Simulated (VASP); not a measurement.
# Ba2Ho3Te (I4/mmm) in VASP: a series of runs

The runs below take Ba2Ho3Te through relaxation of cell and atoms, with PBE.

Program: VASP 6.6.1. These are calculated values, not measurements. Logs are shortened: lines on timing, memory, paths and dates and some standing lists are left out, and cuts for length are marked.

**1. The cell of the first run**

It takes space group I4/mmm (No. 139, tetragonal). Conventional cell: a = 5.922 Å, b = 5.922 Å, c = 10.679 Å, α = 90.00°, β = 90.00°, γ = 90.00°. Within 4.0 Å of Ba (site symmetry -4m2) lie 8 Ho at 2.97 to 3.99 Å and 4 Te at 3.99 Å. Within 3.2 Å of Ho (site symmetry 4mm) lie 1 Te at 2.40 Å and 1 Ho at 2.94 Å and 4 Ba at 2.97 Å. Within 4.0 Å of Ho (site symmetry 4/mmm) lie 2 Ho at 2.94 Å and 8 Ba at 3.99 Å. Within 3.2 Å of Te (site symmetry 4/mmm) lie 2 Ho at 2.40 Å.

The cell was generated, and may not be a known phase.

**2. Relaxation of cell and atoms, PBE**

Contents of INCAR:

```
  PREC = Accurate
  ENCUT = 500
  EDIFF = 1E-7
  ISMEAR = 0
  SIGMA = 0.2
  LREAL = F
  LASPH = T
  NELM = 200
  ALGO = Normal
  ISIF = 3
  LWAVE = F
  LCHARG = F
  GGA = PE
  IBRION = 2
  NSW = 36
  EDIFFG = -0.08
  GGA_COMPAT = F
  NELMIN = 4
  LMAXMIX = 6
```

Contents of KPOINTS:

```
Automatic mesh
0
Gamma
  4 4 4
```

Contents of POSCAR:

```
Ba2Ho3Te
1.0
   -2.9609740700      2.9609740700      5.3397197900
    2.9609740700     -2.9609740700      5.3397197900
    2.9609740700      2.9609740700     -5.3397197900
Ba Ho Te
2 3 1
Direct
    0.2500000000      0.7500000000      0.5000000000
    0.7500000000      0.2500000000      0.5000000000
    0.7249997100      0.7249997100      0.0000000000
    0.2750002900      0.2750002900      0.0000000000
    0.0000000000      0.0000000000      0.0000000000
    0.5000000000      0.5000000000      0.0000000000
```

Potentials or basis: VASP PAW PBE potentials, release 64 (Ba_sv, Ho_3, Te), 4f in core.

Run with:

```
> cat potpaw_PBE.64/Ba_sv/POTCAR potpaw_PBE.64/Ho_3/POTCAR potpaw_PBE.64/Te/POTCAR > POTCAR
> mpirun -np 1 vasp_std > vasp.out
```

OUTCAR:

```text
PREC = Accurate
   ENCUT = 500
   EDIFF = 1E-7
   ISMEAR = 0
   LREAL = F
   LASPH = T
   NELM = 200
   ISIF = 3
   GGA = PE
   IBRION = 2
   NSW = 36
   EDIFFG = -0.08
   NELMIN = 4

 ion  position               nearest neighbor table
   1  0.250  0.750  0.500-   4 2.97   3 2.97   4 2.97   3 2.97   5 3.99   6 3.99   6 3.99   5 3.99
                             6 3.99   5 3.99   5 3.99   6 3.99   2 4.19   2 4.19   2 4.19   2 4.19
   2  0.750  0.250  0.500-   4 2.97   3 2.97   4 2.97   3 2.97   5 3.99   6 3.99   5 3.99   5 3.99
                             6 3.99   6 3.99   6 3.99   5 3.99   1 4.19   1 4.19   1 4.19   1 4.19
   3  0.725  0.725  0.000-   6 2.40   5 2.94   1 2.97   2 2.97   1 2.97   2 2.97
   4  0.275  0.275  0.000-   6 2.40   5 2.94   1 2.97   2 2.97   1 2.97   2 2.97
   5  0.000  0.000  0.000-   3 2.94   4 2.94   1 3.99   2 3.99   2 3.99   1 3.99   1 3.99   2 3.99
                             2 3.99   1 3.99
   6  0.500  0.500  0.000-   3 2.40   4 2.40   1 3.99   2 3.99   1 3.99   2 3.99   1 3.99   2 3.99
                             1 3.99   2 3.99

  LATTYP: Found a body centered tetragonal cell.
 ALAT       =     5.9219481400
 C/A-ratio  =     1.8033659410

  Lattice vectors:

 A1 = (  -2.9609740700,   2.9609740700,   5.3397197900)
 A2 = (   2.9609740700,  -2.9609740700,   5.3397197900)
 A3 = (   2.9609740700,   2.9609740700,  -5.3397197900)

Analysis of symmetry for initial positions (statically):
=====================================================================
 Subroutine PRICEL returns:
 Original cell was already a primitive cell.

 Routine SETGRP: Setting up the symmetry group for a
 body centered tetragonal supercell.

 Subroutine GETGRP returns: Found 16 space group operations
 (whereof 16 operations were pure point group operations)
 out of a pool of 16 trial point group operations.

The static configuration has the point symmetry D_4h.

Analysis of symmetry for dynamics (positions and initial velocities):
=====================================================================
 Subroutine PRICEL returns:
 Original cell was already a primitive cell.

 Routine SETGRP: Setting up the symmetry group for a
 body centered tetragonal supercell.

 Subroutine GETGRP returns: Found 16 space group operations
 (whereof 16 operations were pure point group operations)
 out of a pool of 16 trial point group operations.

The dynamic configuration has the point symmetry D_4h.

 Subroutine INISYM returns: Found 16 space group operations
 (whereof 16 operations are pure point group operations),
 and found     1 'primitive' translations

----------------------------------------------------------------------------------------

                                     Primitive cell

  volume of cell :     187.2611

  direct lattice vectors                    reciprocal lattice vectors
    -2.960974070  2.960974070  5.339719790     0.000000000  0.168863350  0.093637872
     2.960974070 -2.960974070  5.339719790     0.168863350  0.000000000  0.093637872
     2.960974070  2.960974070 -5.339719790     0.168863350  0.168863350  0.000000000

  length of vectors
     6.785819208  6.785819208  6.785819208     0.193087757  0.193087757  0.238808839

  position of ions in fractional coordinates (direct lattice)
     0.250000000  0.750000000  0.500000000
     0.750000000  0.250000000  0.500000000
     0.724999710  0.724999710  0.000000000
     0.275000290  0.275000290  0.000000000
     0.000000000  0.000000000  0.000000000
     0.500000000  0.500000000  0.000000000

  ion indices of the primitive-cell ions
   primitive index   ion index
                 1           1
                 2           2
                 3           3
                 4           4
                 5           5
                 6           6

----------------------------------------------------------------------------------------

 KPOINTS: Automatic mesh

Automatic generation of k-mesh.
 Grid dimensions read from file:
 generate k-points for:    4    4    4

 Generating k-lattice:

  Cartesian coordinates                     Fractional coordinates (reciprocal lattice)
     0.000000000  0.042215837  0.023409468     0.250000000  0.000000000  0.000000000
     0.042215837  0.000000000  0.023409468     0.000000000  0.250000000  0.000000000
     0.042215837  0.042215837  0.000000000     0.000000000  0.000000000  0.250000000

  Length of vectors
     0.048271939  0.048271939  0.059702210

  Shift w.r.t. Gamma in fractional coordinates (k-lattice)
     0.000000000  0.000000000  0.000000000

 Subroutine IBZKPT returns following result:
 ===========================================

 Found     13 irreducible k-points:

 Following reciprocal coordinates:
            Coordinates               Weight
  0.000000  0.000000  0.000000      1.000000
  0.250000  0.000000  0.000000      8.000000
  0.500000  0.000000  0.000000      4.000000
  0.250000  0.250000  0.000000      8.000000
  0.500000  0.250000  0.000000     16.000000
 -0.250000  0.250000  0.000000      4.000000
  0.500000  0.500000  0.000000      2.000000
  0.250000  0.250000  0.250000      2.000000
 -0.250000  0.250000  0.250000      4.000000
  0.500000  0.500000  0.250000      4.000000
 -0.250000  0.500000  0.250000      8.000000
 -0.250000 -0.250000  0.250000      2.000000
  0.500000  0.500000  0.500000      1.000000
   k-points           NKPTS =     13   k-points in BZ     NKDIM =     13   number of bands    NBANDS=     31
   number of dos      NEDOS =    301   number of ions     NIONS =      6
   total plane-waves  NPLWV = 125000
   dimension x,y,z NGX =    50 NGY =   50 NGZ =   50
   dimension x,y,z NGXF=   100 NGYF=  100 NGZF=  100
   ions per type =               2   3   1
   NGX,Y,Z   is equivalent  to a cutoff of  12.25, 12.25, 12.25 a.u.
   NGXF,Y,Z  is equivalent  to a cutoff of  24.50, 24.50, 24.50 a.u.
 SYSTEM =  unknown system
   PREC   = accura    normal or accurate (medium, high low for compatibility)
   ISTART =      0    job   : 0-new  1-cont  2-samecut
   ICHARG =      2    charge: 1-file 2-atom 10-const
   ISPIN  =      1    spin polarized calculation?
   LNONCOLLINEAR =      F non collinear calculations
   LSORBIT =      F    spin-orbit coupling
   LASPH  =      T    aspherical Exc in radial PAW
   ENCUT  =  500.0 eV  36.75 Ry    6.06 a.u.  12.37 12.37 12.37*2*pi/ulx,y,z
   NELM   =    200;   NELMIN=  4; NELMDL= -5     # of ELM steps
   EDIFF  = 0.1E-06   stopping-criterion for ELM
   LREAL  =      F    real-space projection
   EDIFFG = -.8E-01   stopping-criterion for IOM
   NSW    =     36    number of steps for IOM
   IBRION =      2    ionic relax: 0-MD 1-quasi-New 2-CG
   NFREE  =      1    steps in history (QN), initial steepest desc. (CG)
   ISIF   =      3    stress and relaxation
   ISYM   =      2    0-nonsym 1-usesym 2-fastsym
   POTIM  = 0.5000    time-step for ionic-motion
   TEBEG  =    0.0;   TEEND  =   0.0 temperature during run
   PSTRESS=    0.0 pullay stress
   NELECT =      53.0000    total number of electrons
   NUPDOWN=      -1.0000    fix difference up-down
   EMIN   =  10.00;   EMAX   =-10.00  energy-range for DOS
   EFERMI =   0.00;   METHOD = LEGACY
   ISMEAR =     0;   SIGMA  =   0.20  broadening in eV -4-tet -1-fermi 0-gaus
   EFERMI_NEDOS =   21; number of points for ismear=-14 and -15
   IALGO  =     38    algorithm
   IMIX   =      4    mixing-type and parameters
     AMIX     =   0.40;   BMIX     =  1.00
     AMIX_MAG =   1.60;   BMIX_MAG =  1.00
  volume/ion in A,a.u.               =      31.21       210.62
  Fermi-wavevector in a.u.,A,eV,Ry     =   1.074858  2.031186 15.719065  1.155319
  Thomas-Fermi vector in A             =   2.210698
   LORBIT       =      0    0 simple, 1 ext, 2 COOP (PROOUT), +10 PAW based schemes
   GGA     = PE    functional components
   LHFCALC =     F    Hartree Fock is set to
   AEXX    =    0.0000 exact exchange contribution
   IVDW    =     0    specifies the selected vdW correction
   LEPSILON=     F    determine dielectric tensor
   LRPA    =     F    only Hartree local field effects (RPA)
 conjugate gradient relaxation of ions
 non-spin polarized calculation
 Gauss-broadening in eV      SIGMA  =   0.20
  energy-cutoff  :      500.00
  volume of cell :      187.26
 maximum number of plane-waves:      4776
 NGX is ok and might be reduce to    50
   NGX = 25   NGY = 25   NGZ = 25

--------------------------------------- Ionic step        1  -------------------------------------------

 number of electron      53.0000001 magnetization

 Free energy of the ion-electron system (eV)
  ---------------------------------------------------
  ext. energy  EPLUGINS =         0.00000000
  ---------------------------------------------------
  free energy    TOTEN  =       -12.72451113 eV

  energy without entropy =      -12.56318500  energy(sigma->0) =      -12.64384806

 E-fermi :   4.3271     XC(G=0):  -9.6298

 val. band max:        4.3103620426   @ k =   0.2500   0.2500   0.0000
 cond. band min:       4.3276588556   @ k =   0.5000   0.2500   0.0000
 fundamental gap:      0.0172968130
 Fermi energy:         4.3270517738

 k-point     1 :       0.0000    0.0000    0.0000
  band No.  band energies     occupation
      1     -23.7458      2.00000
      2     -23.6821      2.00000
      3     -20.6805      2.00000
      4     -20.4674      2.00000
      5     -20.4674      2.00000
      6     -19.7826      2.00000
[... 544 lines left out ...]
  FREE ENERGIE OF THE ION-ELECTRON SYSTEM (eV)
  ---------------------------------------------------
  free  energy   TOTEN  =       -16.5441415453 eV

  energy  without entropy=      -16.3921074625  energy(sigma->0) =      -16.46812450

[... ionic steps 4 to 7 ...]

--------------------------------------- Ionic step        8  -------------------------------------------

 number of electron      53.0000002 magnetization

------------------------ aborting loop because EDIFF is reached ----------------------------------------

  FORCE on cell =-STRESS in cart. coord.  units (eV):
  Direction    XX          YY          ZZ          XY          YZ          ZX
  --------------------------------------------------------------------------------------
  -------------------------------------------------------------------------------------
  Total       -0.0846446     -0.0846446      0.9342713      0.0000000     -0.0000000      0.0000000
  in kB       -0.4395245     -0.4395245      4.8512854      0.0000000     -0.0000000      0.0000000
  external PRESSURE =       1.3240788 kB  Pullay stress =       0.0000000 kB
[... 65 lines left out ...]
  energy  without entropy=      -17.3373339643  energy(sigma->0) =      -17.43922984

--------------------------------------- Ionic step       10  -------------------------------------------

 number of electron      53.0000002 magnetization

 Free energy of the ion-electron system (eV)
  ---------------------------------------------------
  ext. energy  EPLUGINS =         0.00000000
  ---------------------------------------------------
  free energy    TOTEN  =       -17.54327025 eV

  energy without entropy =      -17.33901984  energy(sigma->0) =      -17.44114505

 E-fermi :   1.7171     XC(G=0):  -7.6588

 val. band max:        1.7153522764   @ k =   0.0000   0.0000   0.0000
 cond. band min:       1.7600769138   @ k =  -0.2500  -0.2500   0.2500
 fundamental gap:      0.0447246373
 Fermi energy:         1.7171161334

 k-point     1 :       0.0000    0.0000    0.0000
  band No.  band energies     occupation
      1     -26.8015      2.00000
      2     -26.7958      2.00000
      3     -23.7332      2.00000
      4     -23.7332      2.00000
      5     -23.4966      2.00000
      6     -22.9722      2.00000
[... 464 lines left out ...]
  FREE ENERGIE OF THE ION-ELECTRON SYSTEM (eV)
  ---------------------------------------------------
  free  energy   TOTEN  =       -17.5432702470 eV

  energy  without entropy=      -17.3390198445  energy(sigma->0) =      -17.44114505

 reached required accuracy - stopping structural energy minimisation
```

Run time: 20 min. Hardware: 1 thread of Intel Xeon Platinum 8488C (Sapphire Rapids), shared host; peak memory 0.42 GiB.

What came out:

```
Free energy                           : -17.5433 eV
Relaxed volume                        : 51.62 Å³/atom
Relaxed cell                          : a = 7.911 Å, b = 7.911 Å, c = 7.911 Å, α = 126.45°, β = 126.45°, γ = 79.14°
Space group after relaxing (to 0.1 Å) : I4/mmm (No. 139)
Energy gained by relaxing             : 803.1 meV/atom
Ionic steps                           : 10
Pressure after relaxing               : 0.0 GPa
Largest force after relaxing          : 0.071 eV/Å
Band gap on the k mesh                : zero (an odd number of electrons rules out a gap without spin polarisation)
```

Forces in eV/Å, atoms in the order of the input:
```
Ba   0.000  0.000  0.000
Ba   0.000  0.000  0.000
Ho   0.000  0.000 -0.071
Ho   0.000  0.000  0.071
Ho   0.000  0.000  0.000
Te   0.000  0.000  0.000
```

Stress tensor (GPa, compression positive):
```
-0.04  0.00  0.00
 0.00 -0.04  0.00
 0.00  0.00  0.12
```

The path:
| step | energy change (eV) | largest force (eV/Å) | pressure (GPa) | volume (Å³) |
| --- | --- | --- | --- | --- |
| 1 | 0.0000 | 5.6436 | 18.89 | 187.26 |
| 2 | -3.0785 | 1.0530 | -0.87 | 302.65 |
| 3 | -3.8196 | 0.9823 | 2.51 | 245.94 |
| 4 | -4.4927 | 0.7173 | 0.91 | 273.20 |
| 5 | -4.7856 | 0.4368 | -0.11 | 304.20 |
| 6 | -4.8028 | 0.3485 | -0.32 | 313.29 |
| 7 | -4.8031 | 0.3348 | -0.35 | 314.70 |
| 8 | -4.8153 | 0.0251 | 0.13 | 308.55 |
| 9 | -4.8166 | 0.1045 | 0.01 | 309.98 |
| 10 | -4.8188 | 0.0706 | 0.01 | 309.73 |

Final structure:
```
Ba Ho Te
1.0
    -3.56348    3.56348    6.09775
     3.56348   -3.56348    6.09775
     3.56348    3.56348   -6.09775
Ba Ho Te
2 3 1
Direct
  0.25000 0.75000 0.50000
  0.75000 0.25000 0.50000
  0.73384 0.73384 0.00000
  0.26616 0.26616 0.00000
  0.00000 0.00000 0.00000
  0.50000 0.50000 0.00000
```

Caveat: the volume moved by over 15 % at a fixed basis, so the end points are rough; the highest band is partly filled, so the run has too few bands; spin-orbit coupling is left out, which moves the levels of the heavy elements; the 4f electrons are frozen in the core, so they carry no moment and show no levels; the relaxation stopped at a loose force limit of 0.08 eV/Å, so its end isn't a converged minimum.

**3. Relaxation of cell and atoms, PBE**

This run uses another cell than the first one, of 32.15 Å³/atom.

Contents of INCAR:

```
SYSTEM = Ba2Ho3Te
PREC = Accurate
ENCUT = 500
EDIFF = 1E-7
ISMEAR = 0
SIGMA = 0.2
LREAL = .False.
LASPH = .True.
NELM = 200
ALGO = Normal
ISIF = 3
LWAVE = .False.
LCHARG = .False.
GGA = PE
IBRION = 2
NSW = 36
EDIFFG = -0.08
GGA_COMPAT = .False.
NELMIN = 4
LMAXMIX = 6
```

Contents of KPOINTS:

```
Automatic mesh
0
Gamma
  4 4 4
  0 0 0
```

Contents of POSCAR:

```
Ba2Ho3Te
1.0
   -2.9182451000      2.9182451000      5.6629087100
    2.9182451000     -2.9182451000      5.6629087100
    2.9182451000      2.9182451000     -5.6629087100
Ba Ho Te
2 3 1
Direct
    0.7181442200      0.7181442200      0.0000000000
    0.2818557800      0.2818557800      0.0000000000
    0.2500000000      0.7500000000      0.5000000000
    0.5000000000      0.5000000000      0.0000000000
    0.7500000000      0.2500000000      0.5000000000
    0.0000000000      0.0000000000      0.0000000000
```

Potentials or basis: VASP PAW PBE potentials, release 64 (Ba_sv, Ho_3, Te), 4f in core.

Run with:

```
> cat potpaw_PBE.64/Ba_sv/POTCAR potpaw_PBE.64/Ho_3/POTCAR potpaw_PBE.64/Te/POTCAR > POTCAR
> mpirun -np 1 vasp_std > vasp.out
```

It took 36 min on 1 thread of Intel Xeon Platinum 8488C (Sapphire Rapids), shared host; peak memory 0.47 GiB.

Results (log left out):

| Quantity | Value |
| --- | --- |
| Free energy | -14.9140 eV |
| Relaxed volume | 51.37 Å³/atom |
| Relaxed cell | a = 8.299 Å, b = 8.299 Å, c = 8.299 Å, α = 132.13°, β = 132.13°, γ = 70.03° |
| Space group after relaxing (to 0.1 Å) | I4/mmm (No. 139) |
| Energy gained by relaxing | 657.2 meV/atom |
| Ionic steps | 13 |
| Pressure after relaxing | 0.0 GPa |
| Largest force after relaxing | 0.043 eV/Å |
| Band gap on the k mesh | zero (an odd number of electrons rules out a gap without spin polarisation) |

Forces in eV/Å, atoms in the order of the input:
```
Ba   0.000  0.000  0.043
Ba   0.000  0.000 -0.043
Ho   0.000  0.000  0.000
Ho   0.000  0.000  0.000
Ho   0.000  0.000  0.000
Te   0.000  0.000  0.000
```

The path:
| step | energy change (eV) | largest force (eV/Å) | pressure (GPa) | volume (Å³) |
| --- | --- | --- | --- | --- |
| 1 | 0.0000 | 4.0021 | 10.98 | 192.90 |
| 2 | -2.3671 | 1.7863 | 1.58 | 260.23 |
| 3 | -2.4927 | 1.7160 | 1.20 | 271.30 |
| 4 | -2.6297 | 1.4214 | 0.32 | 294.26 |
| 5 | -3.2856 | 1.4409 | -0.43 | 309.72 |
| 6 | -3.6163 | 0.2572 | -0.53 | 340.15 |
| 7 | -3.6892 | 0.9741 | -0.73 | 329.05 |
| 8 | -3.6977 | 0.8688 | -0.72 | 331.18 |
| 9 | -3.8321 | 0.2629 | -0.17 | 318.83 |
| 10 | -3.8432 | 0.0079 | 0.08 | 314.41 |
| 11 | -3.9394 | 0.0805 | 0.03 | 308.88 |
| 12 | -3.9415 | 0.1052 | 0.03 | 307.83 |
| 13 | -3.9432 | 0.0430 | 0.04 | 308.24 |

Final structure:
```
Ba Ho Te
1.0
    -3.36704    3.36704    6.79725
     3.36704   -3.36704    6.79725
     3.36704    3.36704   -6.79725
Ba Ho Te
2 3 1
Direct
  0.77186 0.77186 0.00000
  0.22814 0.22814 0.00000
  0.25000 0.75000 0.50000
  0.50000 0.50000 0.00000
  0.75000 0.25000 0.50000
  0.00000 0.00000 0.00000
```

Levels at points of the mesh, in eV from the Fermi level:
| k point | band 25 | band 26 | band 27 | band 28 | band 29 | band 30 |
| --- | --- | --- | --- | --- | --- | --- |
| (0.00, 0.00, 0.00) | -0.78 | -0.24 | 0.14 | 0.14 | 0.31 | 0.44 |
| (0.50, 0.00, 0.00) | -0.40 | -0.39 | 0.01 | 0.27 | 0.30 | 0.46 |
| (0.50, 0.50, 0.00) | -0.25 | -0.04 | -0.01 | 0.42 | 0.92 | 0.94 |
| (0.50, 0.50, 0.50) | -1.28 | -0.67 | -0.67 | -0.23 | 0.29 | 0.48 |

Caveat: the volume moved by over 15 % at a fixed basis, so the end points are rough; the highest band is partly filled, so the run has too few bands; spin-orbit coupling is left out, which moves the levels of the heavy elements; the 4f electrons are frozen in the core, so they carry no moment and show no levels; the relaxation stopped at a loose force limit of 0.08 eV/Å, so its end isn't a converged minimum. Spin polarisation is off, so any magnetic state and its effect on volume and gap are missing.

The gap in the log of VASP goes by the Fermi energy; the results here count the filled bands.